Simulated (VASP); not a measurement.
# A VASP study of Na2B (PBEsol): structure first, properties next, part 2 of 5

Wanted: the relaxed cell of Na2B and its properties. The cell is generated by rule, not measured, and may not be a known phase.

VASP 6.6.1; PBEsol; plane waves and PAW (Na_pv, B); invented cell.

Still holding for the runs below: This run has no spin polarisation. Its electron count is odd, so without a moment it is a metal by construction. The k-mesh is coarse for a metal.

So far. Step 2 (Rough relaxation of the start cell): It ends with forces that vanish by symmetry and a pressure of -0.15 GPa.

**3. Relaxing cell and atoms (PBEsol)**

Properties are meant for the cell that this level of theory prefers, so cell and atoms are relaxed first (ISIF = 3) until forces and stress are small; EDIFFG sets the threshold.

Input file INCAR:

```
SYSTEM = Na2B
PREC = Accurate
ENCUT = 420
EDIFF = 1E-06
NELM = 100
ISMEAR = -1
SIGMA = 0.05
LREAL = .FALSE.
ALGO = Normal
GGA = PS
NBANDS = 14
LORBIT = 11
LWAVE = .FALSE.
LCHARG = .FALSE.
IBRION = 2
NSW = 60
ISIF = 3
EDIFFG = -0.01
```

Input file POSCAR:

```
Na2B
1.0
    3.6011919104     -3.6322624531      0.0000000000
    3.6011919104      3.6322624531      0.0000000000
    0.0000000000      0.0000000000      2.1449477928
Na B
2 1
Direct
    0.0000000000      0.5000000000      0.5000000000
    0.5000000000      0.0000000000      0.5000000000
    0.0000000000      0.0000000000      0.5000000000
```

Input file KPOINTS:

```
Automatic mesh
0
Gamma
5 5 12
0 0 0
```

PAW data sets: Na_pv and B (PBE family, release 64).

Run with:

```console
mpirun -np 1 vasp_std
```

The log of the run:

```text
[banner, memory and clock lines left out]
running    1 mpi-ranks, on    1 nodes
 distrk:  each k-point on    1 cores,    1 groups
 distr:  one band on    1 cores,    1 groups

 POSCAR found type information on POSCAR NaB
 POSCAR found :  2 types and       3 ions
 [... a notice as in an earlier step ...]

 LDA part: xc-table for (Slater+PW92), standard interpolation
 POSCAR, INCAR and KPOINTS ok, starting setup
 FFT: planning ... GRIDC
 FFT: planning ... GRID_SOFT
 FFT: planning ... GRID
 WAVECAR not read
 entering main loop
       N       E                     dE             d eps       ncg     rms          rms(c)
DAV:   1     0.110475991784E+03    0.11048E+03   -0.80606E+03  1776   0.111E+03
DAV:   2    -0.144009137234E+01   -0.11192E+03   -0.10888E+03  1860   0.312E+02
DAV:   3    -0.722527121170E+01   -0.57852E+01   -0.57244E+01  2220   0.775E+01
DAV:   4    -0.730995661755E+01   -0.84685E-01   -0.84614E-01  1992   0.993E+00
DAV:   5    -0.731136673860E+01   -0.14101E-02   -0.14100E-02  2298   0.130E+00    0.334E+00
DAV:   6    -0.612306479301E+01    0.11883E+01   -0.18179E+00  2568   0.791E+00    0.106E+00
DAV:   7    -0.611335492675E+01    0.97099E-02   -0.13509E-01  1824   0.189E+00    0.727E-01
DAV:   8    -0.609871037536E+01    0.14645E-01   -0.33285E-02  1980   0.130E+00    0.229E-01
DAV:   9    -0.609726943694E+01    0.14409E-02   -0.20975E-03  2064   0.276E-01    0.896E-02
DAV:  10    -0.609718888777E+01    0.80549E-04   -0.26415E-04  2124   0.791E-02    0.374E-02
DAV:  11    -0.609714539181E+01    0.43496E-04   -0.12124E-04  2190   0.535E-02    0.264E-03
DAV:  12    -0.609714613047E+01   -0.73867E-06   -0.66360E-06  2062   0.154E-02
   1 F= -.60971461E+01 E0= -.60915294E+01  d E =-.609715E+01
 curvature:   0.00 expect dE= 0.000E+00 dE for cont linesearch  0.000E+00
 trial: gam= 0.00000 g(F)=  0.200E-60 g(S)=  0.459E-01 ort = 0.000E+00 (trialstep = 0.100E+01)
 search vector abs. value=  0.459E-01
 bond charge predicted
       N       E                     dE             d eps       ncg     rms          rms(c)
DAV:   1    -0.622729478143E+01   -0.13015E+00   -0.33653E+00  2178   0.290E+01    0.216E+00
DAV:   2    -0.616571485851E+01    0.61580E-01   -0.13031E-01  2208   0.573E+00    0.116E+00
DAV:   3    -0.614039923847E+01    0.25316E-01   -0.26218E-02  2190   0.287E+00    0.227E-01
DAV:   4    -0.613878056710E+01    0.16187E-02   -0.10290E-03  2106   0.387E-01    0.652E-02
DAV:   5    -0.613850737021E+01    0.27320E-03   -0.43838E-04  2178   0.387E-01    0.965E-03
DAV:   6    -0.613850693558E+01    0.43462E-06   -0.62622E-06  1938   0.272E-02
   2 F= -.61385069E+01 E0= -.61311916E+01  d E =-.413608E-01
[... from here on, the cycles between the ionic steps are left out ...]
   3 F= -.62502340E+01 E0= -.62440755E+01  d E =-.153088E+00
   4 F= -.62200865E+01 E0= -.62166109E+01  d E =-.122940E+00
   5 F= -.62883640E+01 E0= -.62837560E+01  d E =-.191218E+00
   6 F= -.62890301E+01 E0= -.62843946E+01  d E =-.191884E+00
   7 F= -.62910075E+01 E0= -.62864709E+01  d E =-.197742E-02
   8 F= -.62912610E+01 E0= -.62866973E+01  d E =-.223092E-02
   9 F= -.62915697E+01 E0= -.62869933E+01  d E =-.308698E-03
 trial-energy change:   -0.000309  1 .order   -0.000321   -0.000526   -0.000116
 step:   2.7336(harm=  2.5420)  dis= 0.00000  next Energy=    -6.291591 (dE=-0.330E-03)
 bond charge predicted
       N       E                     dE             d eps       ncg     rms          rms(c)
DAV:   1    -0.629201190386E+01   -0.44217E-03   -0.13461E-02  2040   0.197E+00    0.146E-01
DAV:   2    -0.629170719962E+01    0.30470E-03   -0.52755E-04  2250   0.387E-01    0.750E-02
DAV:   3    -0.629160025825E+01    0.10694E-03   -0.14276E-04  2154   0.209E-01    0.112E-02
DAV:   4    -0.629159311515E+01    0.71431E-05   -0.63414E-06  1920   0.402E-02    0.241E-03
DAV:   5    -0.629159249911E+01    0.61604E-06   -0.68077E-07   918   0.153E-02
  10 F= -.62915925E+01 E0= -.62870122E+01  d E =-.331461E-03
 curvature:  -1.12 expect dE=-0.623E-06 dE for cont linesearch -0.543E-09
 trial: gam= 0.00247 g(F)=  0.250E-59 g(S)=  0.555E-06 ort =-0.358E-06 (trialstep = 0.213E+01)
 search vector abs. value=  0.555E-06
 reached required accuracy - stopping structural energy minimisation
```

The job ended after 2.1 min (1 MPI rank of AMD EPYC 7R43, shared host; peak memory 0.12 GiB).

From OUTCAR (step 3):

```text
  LATTYP: Found a base centered orthorhombic cell.
 ALAT       =     7.2023838208
 B/A-ratio  =     1.0086278497
 C/A-ratio  =     0.2978108146

The static configuration has the point symmetry D_2h.

 Found     63 irreducible k-points:

   k-points           NKPTS =     63   k-points in BZ     NKDIM =     63   number of bands    NBANDS=     14

   dimension x,y,z NGX =    36 NGY =   36 NGZ =   14
   dimension x,y,z NGXF=    72 NGYF=   72 NGZF=   28

   ENCUT  =  420.0 eV  30.87 Ry    5.56 a.u.   8.55  8.55  3.58*2*pi/ulx,y,z

   NELECT =      17.0000    total number of electrons

 E-fermi :   1.3018

 k-point     1 :       0.0000    0.0000    0.0000
  band No.  band energies     occupation
    ...
      6     -23.2030      2.00000
      7      -5.9952      2.00000
      8       0.1359      2.00000
      9       0.1362      2.00000
     10       0.6443      2.00000
     11       4.4679      0.00000
     12       6.5549      0.00000
     13       6.5592      0.00000
     14       7.3242      0.00000

 k-point     2 :       0.2000    0.0000    0.0000
  band No.  band energies     occupation
    ...
      5     -23.2050      2.00000
      6     -23.2032      2.00000
      7      -5.9062      2.00000
      8      -0.7738      2.00000
      9       0.1979      2.00000
     10       1.5154      0.02753
     11       4.6214      0.00000
     12       5.3941      0.00000
     13       6.1206      0.00000
     14       8.9322      0.00000

  Total        0.0035845      0.0042756     -0.0018318      0.0000000      0.0000000      0.0000000
  in kB        0.0870634      0.1038498     -0.0444926      0.0000000      0.0000000      0.0000000
  external PRESSURE =       0.0488069 kB  Pullay stress =       0.0000000 kB

  energy-cutoff  :      420.00
  volume of cell :       65.96
      direct lattice vectors                 reciprocal lattice vectors
     3.622729268 -3.623668079  0.000000000     0.138017490 -0.137981733  0.000000000
     3.622729268  3.623668079  0.000000000     0.138017490  0.137981733  0.000000000
     0.000000000  0.000000000  2.512421004     0.000000000  0.000000000  0.398022465

 POSITION                                       TOTAL-FORCE (eV/Angst)
 -----------------------------------------------------------------------------------
      1.81136      1.81183      1.25621         0.000000     -0.000000      0.000000
      5.43409      1.81183      1.25621        -0.000000      0.000000      0.000000
      0.00000     -0.00000      1.25621        -0.000000      0.000000      0.000000
 -----------------------------------------------------------------------------------
    total drift:                                0.000000      0.000000      0.000000

  FREE ENERGIE OF THE ION-ELECTRON SYSTEM (eV)
  ---------------------------------------------------
  free  energy   TOTEN  =        -6.2915924991 eV

  energy  without entropy=       -6.2824319583  energy(sigma->0) =       -6.28701223

 total charge
# of ion       s       p       d       tot
------------------------------------------
    1        0.110   5.993   0.000   6.103
    2        0.110   5.993   0.000   6.103
    3        0.784   0.674   0.000   1.457
--------------------------------------------------
tot          1.004  12.659   0.000  13.664

[... 2 parts as in an earlier step ...]

[... 7 further parts left out ...]
```

CONTCAR:

```
Na2B
   1.00000000000000
     3.6227292684532748   -3.6236680789924010    0.0000000000000000
     3.6227292684532748    3.6236680789924010    0.0000000000000000
     0.0000000000000000    0.0000000000000000    2.5124210038106916
  Na              B
     2     1
Direct
     0.0000000000000000    0.5000000000000000    0.5000000000000000
     0.5000000000000000    1.0000000000000000    0.5000000000000000
     0.0000000000000000    0.0000000000000000    0.5000000000000000
```

After so large a change of volume the plane waves of the start cell no longer fit, so the final stress carries a basis-set error.

Relaxation path:

| step | energy less that of the first step (eV) | largest force (eV/Å) | pressure (GPa) | volume (Å³) |
| --- | --- | --- | --- | --- |
| 1 | 0.0000 | 0.0000 | 1.80 | 56.11 |
| 2 | -0.0414 | 0.0000 | 1.47 | 57.82 |
| 3 | -0.1531 | 0.0000 | 0.65 | 63.01 |
| 4 | -0.1229 | 0.0000 | -1.53 | 73.66 |
| 5 | -0.1912 | 0.0000 | -0.54 | 67.75 |
| 6 | -0.1919 | 0.0000 | -0.46 | 67.24 |
| 7 | -0.1939 | 0.0000 | -0.04 | 66.26 |
| 8 | -0.1941 | 0.0000 | -0.14 | 66.50 |
| 9 | -0.1944 | 0.0000 | -0.02 | 66.11 |
| 10 | -0.1944 | 0.0000 | 0.00 | 65.96 |

| cell as run | before | after | change |
| --- | --- | --- | --- |
| a (Å) | 5.115 | 5.124 | +0.2 % |
| b (Å) | 5.115 | 5.124 | +0.2 % |
| c (Å) | 2.145 | 2.512 | +17.1 % |
| γ (°) | 90.49 | 90.01 | -0.5 % |
| volume (Å³/atom) | 18.70 | 21.99 | +17.6 % |

Final coordinates:

```xyz
3
Lattice="3.6227 -3.6237 0.0000 3.6227 3.6237 0.0000 0.0000 0.0000 2.5124" Properties=species:S:1:pos:R:3 pbc="T T T"
Na    1.8114    1.8118    1.2562
Na    1.8114   -1.8118    1.2562
B     0.0000    0.0000    1.2562
```

Numbers from this step:

```yaml
irreducible_k_points: 63
free_energy_toten: -6.292 eV
energy_at_zero_smearing: -6.287 eV
fermi_energy: 1.302 eV
pressure: 0.004881 GPa
scf_cycles_over_all_ionic_steps: 70
```

It ends with forces that vanish by symmetry and a pressure of 0.00 GPa.

**4. Second relaxation**

The basis stayed that of the start cell while the cell moved. A rerun from the cell reached resets it; the error of the finite cutoff stays. The mesh changes with the cell too.

INCAR is that of step 3.

Input file POSCAR:

```
Na2B
1.0
    5.1239767500      0.0000000000      0.0000000000
    0.0000000000      5.1239767500      0.0000000000
    0.0000000000      0.0000000000      2.5124210000
Na B
2 1
Direct
    0.0000000000      0.5000000000      0.5000000000
    0.5000000000      0.0000000000      0.5000000000
    0.0000000000      0.0000000000      0.5000000000
```

Input file KPOINTS:

```
Automatic mesh
0
Gamma
5 5 11
0 0 0
```

The relaxed cell was symmetrised before this step.

Run with:

```console
mpirun -np 1 vasp_std
```

The log of the run:

```text
[... set-up lines as in an earlier step ...]
 entering main loop
       N       E                     dE             d eps       ncg     rms          rms(c)
DAV:   1     0.106334197677E+03    0.10633E+03   -0.79724E+03  1008   0.104E+03
DAV:   2    -0.155145389594E+01   -0.10789E+03   -0.10491E+03  1086   0.296E+02
DAV:   3    -0.705501706048E+01   -0.55036E+01   -0.54289E+01  1254   0.750E+01
DAV:   4    -0.713847255252E+01   -0.83455E-01   -0.83396E-01  1128   0.991E+00
DAV:   5    -0.713989691826E+01   -0.14244E-02   -0.14243E-02  1272   0.133E+00    0.268E+00
DAV:   6    -0.633823415269E+01    0.80166E+00   -0.11244E+00  1394   0.589E+00    0.102E+00
DAV:   7    -0.630515749201E+01    0.33077E-01   -0.12162E-01  1104   0.177E+00    0.630E-01
DAV:   8    -0.629460740084E+01    0.10550E-01   -0.16833E-02  1044   0.915E-01    0.130E-01
DAV:   9    -0.629344094765E+01    0.11665E-02   -0.20582E-03  1206   0.313E-01    0.540E-02
DAV:  10    -0.629345293710E+01   -0.11989E-04   -0.32049E-04  1038   0.108E-01    0.244E-02
DAV:  11    -0.629344684306E+01    0.60940E-05   -0.41325E-05  1140   0.361E-02    0.299E-03
DAV:  12    -0.629344676768E+01    0.75383E-07   -0.32294E-06  1054   0.137E-02
   1 F= -.62934468E+01 E0= -.62878641E+01  d E =-.629345E+01
 curvature:   0.00 expect dE= 0.000E+00 dE for cont linesearch  0.000E+00
 trial: gam= 0.00000 g(F)=  0.000E+00 g(S)=  0.143E-01 ort = 0.000E+00 (trialstep = 0.100E+01)
 search vector abs. value=  0.143E-01
 bond charge predicted
       N       E                     dE             d eps       ncg     rms          rms(c)
DAV:   1    -0.632122405138E+01   -0.27777E-01   -0.78667E-01  1086   0.992E+00    0.949E-01
DAV:   2    -0.631166421933E+01    0.95598E-02   -0.17658E-02  1248   0.148E+00    0.568E-01
DAV:   3    -0.630595364677E+01    0.57106E-02   -0.50197E-03  1236   0.110E+00    0.499E-02
DAV:   4    -0.630583894750E+01    0.11470E-03   -0.43600E-04  1230   0.372E-01    0.178E-02
DAV:   5    -0.630582753770E+01    0.11410E-04   -0.32607E-05  1242   0.100E-01    0.406E-03
DAV:   6    -0.630582760688E+01   -0.69182E-07   -0.10622E-06   630   0.117E-02
   2 F= -.63058276E+01 E0= -.62998334E+01  d E =-.123808E-01
[...]
3 F= -.63169487E+01 E0= -.63116598E+01  d E =-.235019E-01
[...]
4 F= -.63173897E+01 E0= -.63123372E+01  d E =-.239430E-01
[...]
5 F= -.63173950E+01 E0= -.63122991E+01  d E =-.239482E-01
[...]
6 F= -.63185676E+01 E0= -.63135455E+01  d E =-.117260E-02
 trial-energy change:   -0.001173  1 .order   -0.001163   -0.001749   -0.000578
 step:   2.0620(harm=  2.1068)  dis= 0.00000  next Energy=    -6.318702 (dE=-0.131E-02)
 bond charge predicted
       N       E                     dE             d eps       ncg     rms          rms(c)
DAV:   1    -0.632087752129E+01   -0.23092E-02   -0.63057E-02  1218   0.465E+00    0.322E-01
DAV:   2    -0.631925356170E+01    0.16240E-02   -0.17907E-03  1242   0.757E-01    0.163E-01
DAV:   3    -0.631872779908E+01    0.52576E-03   -0.73728E-04  1218   0.497E-01    0.194E-02
DAV:   4    -0.631869178922E+01    0.36010E-04   -0.31417E-05  1176   0.969E-02    0.339E-03
DAV:   5    -0.631869006647E+01    0.17227E-05   -0.12342E-06   564   0.188E-02    0.639E-04
DAV:   6    -0.631868992535E+01    0.14112E-06   -0.17883E-07   522   0.728E-03
   7 F= -.63186899E+01 E0= -.63137002E+01  d E =-.129491E-02
 curvature:  -1.14 expect dE=-0.615E-05 dE for cont linesearch -0.162E-06
 trial: gam=-0.00316 g(F)=  0.255E-62 g(S)=  0.541E-05 ort =-0.138E-04 (trialstep = 0.154E+01)
 search vector abs. value=  0.551E-05
 reached required accuracy - stopping structural energy minimisation
```

The job ended after 65 s (1 MPI rank; peak memory 0.13 GiB).

Parts of OUTCAR (step 4):

```text
  LATTYP: Found a simple tetragonal cell.
 ALAT       =     5.1239767500
 C/A-ratio  =     0.4903263857

 Subroutine GETGRP returns: Found 16 space group operations
 (whereof 16 operations were pure point group operations)

The static configuration has the point symmetry D_4h.

 Found     36 irreducible k-points:

   k-points           NKPTS =     36   k-points in BZ     NKDIM =     36   number of bands    NBANDS=     14

   dimension x,y,z NGX =    36 NGY =   36 NGZ =   18
   dimension x,y,z NGXF=    72 NGYF=   72 NGZF=   36

   ENCUT  =  420.0 eV  30.87 Ry    5.56 a.u.   8.56  8.56  4.20*2*pi/ulx,y,z

   NELECT =      17.0000    total number of electrons

 E-fermi :   1.6401

 k-point     1 :       0.0000    0.0000    0.0000
  band No.  band energies     occupation
    ...
      6     -23.1269      2.00000
      7      -6.1448      2.00000
      8       0.0567      2.00000
      9       0.0567      2.00000
     10       0.6842      2.00000
     11       4.5652      0.00000
     12       6.5399      0.00000
     13       6.5399      0.00000
     14       7.2582      0.00000

 k-point     2 :       0.2000    0.0000    0.0000
  band No.  band energies     occupation
    ...
      6     -23.1271      2.00000
      7      -6.0626      2.00000
      8      -0.7894      2.00000
      9       0.1141      2.00000
     10       1.5150      1.84840
     11       4.6759      0.00000
     12       5.3810      0.00000
     13       6.1521      0.00000
     14       8.8679      0.00000

  Total       -0.0056775     -0.0056775      0.0164910      0.0000000      0.0000000      0.0000000
  in kB       -0.1435766     -0.1435766      0.4170370      0.0000000      0.0000000      0.0000000
  external PRESSURE =       0.0432946 kB  Pullay stress =       0.0000000 kB

  energy-cutoff  :      420.00
  volume of cell :       63.36
      direct lattice vectors                 reciprocal lattice vectors
     5.149733161  0.000000000  0.000000000     0.194184819 -0.000000000 -0.000000000
     0.000000000  5.149733161 -0.000000000     0.000000000  0.194184819  0.000000000
     0.000000000 -0.000000000  2.388992789     0.000000000  0.000000000  0.418586446

 POSITION                                       TOTAL-FORCE (eV/Angst)
 -----------------------------------------------------------------------------------
      0.00000      2.57487      1.19450         0.000000     -0.000000      0.000000
      2.57487     -0.00000      1.19450        -0.000000      0.000000      0.000000
      0.00000     -0.00000      1.19450        -0.000000      0.000000      0.000000
 -----------------------------------------------------------------------------------
    total drift:                                0.000000      0.000000      0.000000

  FREE ENERGIE OF THE ION-ELECTRON SYSTEM (eV)
  ---------------------------------------------------
  free  energy   TOTEN  =        -6.3186899253 eV

  energy  without entropy=       -6.3087104834  energy(sigma->0) =       -6.31370020

 total charge
# of ion       s       p       d       tot
------------------------------------------
    1        0.110   5.997   0.000   6.107
    2        0.110   5.997   0.000   6.107
    3        0.761   0.697   0.000   1.458
--------------------------------------------------
tot          0.982  12.691   0.000  13.673

[... 2 parts as in an earlier step ...]

[... 6 further parts left out ...]
```

CONTCAR:

```
Na2B
   1.00000000000000
     5.1497331614726738    0.0000000000000000    0.0000000000000000
     0.0000000000000000    5.1497331614726738   -0.0000000000000000
     0.0000000000000000   -0.0000000000000000    2.3889927888173141
  Na              B
     2     1
Direct
     0.0000000000000000    0.5000000000000000    0.5000000000000000
     0.5000000000000000    0.0000000000000000    0.5000000000000000
     0.0000000000000000    0.0000000000000000    0.5000000000000000
```

The run keeps the 16 symmetry operations of its start, so it cannot find a distortion of lower symmetry.

Step by step:

| step | energy less that of the first step (eV) | largest force (eV/Å) | pressure (GPa) | volume (Å³) |
| --- | --- | --- | --- | --- |
| 1 | 0.0000 | 0.0000 | -0.37 | 65.96 |
| 2 | -0.0124 | 0.0000 | -0.41 | 65.47 |
| 3 | -0.0235 | 0.0000 | -0.39 | 64.61 |
| 4 | -0.0239 | 0.0000 | -0.34 | 64.38 |
| 5 | -0.0239 | 0.0000 | -0.38 | 64.42 |
| 6 | -0.0251 | 0.0000 | -0.13 | 63.69 |
| 7 | -0.0252 | 0.0000 | 0.00 | 63.36 |

| conventional cell, symmetrised | before | after | change |
| --- | --- | --- | --- |
| a (Å) | 5.124 | 5.150 | +0.5 % |
| b (Å) | 5.124 | 5.150 | +0.5 % |
| c (Å) | 2.512 | 2.389 | -4.9 % |
| volume (Å³/atom) | 21.99 | 21.12 | -4.0 % |

Final coordinates:

```cif
data_structure
_symmetry_space_group_name_H-M 'P 1'
_symmetry_Int_Tables_number 1
_cell_length_a 5.1497
_cell_length_b 5.1497
_cell_length_c 2.3890
_cell_angle_alpha 90.000
_cell_angle_beta 90.000
_cell_angle_gamma 90.000
_cell_volume 63.36
loop_
_atom_site_label
_atom_site_type_symbol
_atom_site_fract_x
_atom_site_fract_y
_atom_site_fract_z
_atom_site_occupancy
Na1 Na 0.00000 0.50000 0.50000 1
Na2 Na 0.50000 0.00000 0.50000 1
B3 B 0.00000 0.00000 0.50000 1
```

Numbers from this step:

```yaml
irreducible_k_points: 36
symmetry_operations: 16
free_energy_toten: -6.319 eV
energy_at_zero_smearing: -6.314 eV
fermi_energy: 1.640 eV
pressure: 0.004329 GPa
scf_cycles_over_all_ionic_steps: 45
```

It ends with forces that vanish by symmetry and a pressure of 0.00 GPa.

(Continued in part 3 of 5.)

[Lines on the potential files, build, host, timing and source positions are cut from VASP's logs without a mark.]

[Logs are printed without paths, hosts, clocks, repeated set-up lines and the standing remarks that a program may print on its own settings, such as how far it seeks lower states.]

[Hosts, paths, dates, database ids (printed as entryN), source tags and the programs' standing remarks are cut or masked in the printed files.]

[A measured line is paired with the nearest computed mode of its activity, which favours agreement.]

[In band tables of VASP the shares of atoms and orbitals are scaled to a sum of 1 inside the atoms' spheres.]
